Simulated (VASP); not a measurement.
```yaml
crystal:
  lattice:
    - [3.23369, -2.36313, 0.00000]
    - [3.23369, 2.36313, 0.00000]
    - [-1.17371, 0.00000, 6.98386]
  atoms:
    - { symbol: V, position: [0.00000, 0.50000, 0.00000], spin: 2.0 }
    - { symbol: V, position: [0.50000, 0.00000, 0.50000], spin: 2.0 }
    - { symbol: As, position: [0.58160, 0.41840, 0.25000] }
    - { symbol: As, position: [0.41840, 0.58160, 0.75000] }
```

The base run (VASP): PBE GGA, plane waves, VASP's PBE PAW potentials (set 64). Settings: 400 eV cut-off, 5×5×3 Γ-centred mesh, Gaussian smearing of 0.050 eV, potentials V_sv As.

One setting is varied; ΔE counts from the most expensive setting. The base run took about 70 core-seconds. Costs are core time on shared hosts, one run each; read them as rough ratios.

The pressure holds an error from the finite cut-off. It becomes small at high cut-offs but doesn't fall steadily on the way: 300 eV lies closer to the 800 eV value than 400 eV does, by chance.

```csv
setting,cost over the base run,electronic steps,ΔE (meV/atom),pressure (GPa)
ENCUT = 175,?,?,?,?
ENCUT = 300,about 1/2,18,-1.9,-11.67
ENCUT = 375,within a factor of 2,18,0.7,-11.92
ENCUT = 475,within a factor of 2,17,0.3,-11.63
ENCUT = 450,within a factor of 2,18,0.6,-11.74
base run,reference,18,0.9,-11.94
ENCUT = 750,within a factor of 2,17,0.0,-11.53
ENCUT = 800,about 3 times,17,0.0,-11.51
```

Complete the blanks.

- ENCUT = 175, cost over the base run: about 1/3
- ENCUT = 175, electronic steps: 19
- ENCUT = 175, ΔE (meV/atom): 1475.2
- ENCUT = 175, pressure (GPa): -124.91

Left out are runs that failed, have no time on record or changed the cell.

The structure was generated: VAs was put into the tenorite type (C2/c), which need not be its known phase. The cell was not relaxed at this level.
